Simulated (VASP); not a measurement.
Level of theory: PBEsol GGA, VASP's PBE PAW potentials (set 64) (plane waves; VASP).

A VASP calculation is set up with these files.

**POSCAR**
```
TiO2
1
    5.0327500000     0.0000000000     0.0000000000
    0.0000000000     8.9864110000     0.0000000000
    0.0000000000     0.0000000000     5.3357440000
Ti O
8 16
Direct
  0.1379100000   0.3710300000   0.4025800000
  0.8620900000   0.6289700000   0.5974200000
  0.3620900000   0.6289700000   0.9025800000
  0.6379100000   0.3710300000   0.0974200000
  0.6379100000   0.1289700000   0.5974200000
  0.3620900000   0.8710300000   0.4025800000
  0.8620900000   0.8710300000   0.0974200000
  0.1379100000   0.1289700000   0.9025800000
  0.4647100000   0.2697100000   0.3899900000
  0.5352900000   0.7302900000   0.6100100000
  0.0352900000   0.7302900000   0.8899900000
  0.9647100000   0.2697100000   0.1100100000
  0.9647100000   0.2302900000   0.6100100000
  0.0352900000   0.7697100000   0.3899900000
  0.5352900000   0.7697100000   0.1100100000
  0.4647100000   0.2302900000   0.8899900000
  0.8166300000   0.0104800000   0.8511900000
  0.1833700000   0.9895200000   0.1488100000
  0.6833700000   0.9895200000   0.3511900000
  0.3166300000   0.0104800000   0.6488100000
  0.3166300000   0.4895200000   0.1488100000
  0.6833700000   0.5104800000   0.8511900000
  0.1833700000   0.5104800000   0.6488100000
  0.8166300000   0.4895200000   0.3511900000
```

**INCAR**
```
! general
SYSTEM   =  TiO2
PREC     =  Accurate
ENCUT    =  400
LREAL    =  Auto
LASPH    =  .True.

! electronic loop
EDIFF    =  1E-6
NELM     =  100
ALGO     =  Normal
LMAXMIX  =  4

! smearing
ISMEAR   =  0
SIGMA    =  0.01

! functional
GGA      =  PS

! ions
IBRION   =  2
NSW      =  50
ISIF     =  3
EDIFFG   =  -0.01

! output
LWAVE    =  .False.
LCHARG   =  .False.
```

KPOINTS:
```
Regular mesh
0
G
  5 3 5
```

POTCAR, in this order: Ti_sv O (PBE.64 set). Program: vasp_std.

At this cut-off the stress carries a Pulay error, which pulls relaxed volumes low. Energy and stress use the plane-wave basis of the starting cell.

Task: Estimate the energy per atom (σ→0), volume per atom, band gap (on the k-mesh).

Result: 
```json
{
  "energy per atom (σ→0)": "-9.350 eV/atom",
  "band gap (on the k-mesh)": "2.29 eV",
  "volume_per_atom": "10.30 Å³/atom"
}
```

### OSZICAR
```
...
  19 F= -.22440163E+03 E0= -.22440163E+03  d E =-.124129E-03
       N       E                     dE             d eps       ncg     rms          rms(c)
DAV:   1    -0.224401562396E+03    0.68295E-04   -0.38102E-02  4236   0.925E-01    0.472E-02
DAV:   2    -0.224401720156E+03   -0.15776E-03   -0.19142E-03  4403   0.176E-01    0.298E-02
DAV:   3    -0.224401717922E+03    0.22339E-05   -0.11671E-04  6008   0.441E-02    0.172E-02
DAV:   4    -0.224401713334E+03    0.45878E-05   -0.14837E-05  5978   0.215E-02    0.587E-03
DAV:   5    -0.224401713433E+03   -0.99208E-07   -0.51196E-06  4320   0.110E-02
  20 F= -.22440171E+03 E0= -.22440171E+03  d E =-.830137E-04
```

The structure comes from a computed database's entry for brookite, the orthorhombic (Pbca) phase of TiO2. This run relaxes it. Symmetry was kept, so distortions that lower it aren't found. The run is one of a series of settings (EDIFFG = -0.01, IBRION = 2, ISIF = 3, NSW = 50 against the base run), some of them coarse on purpose.
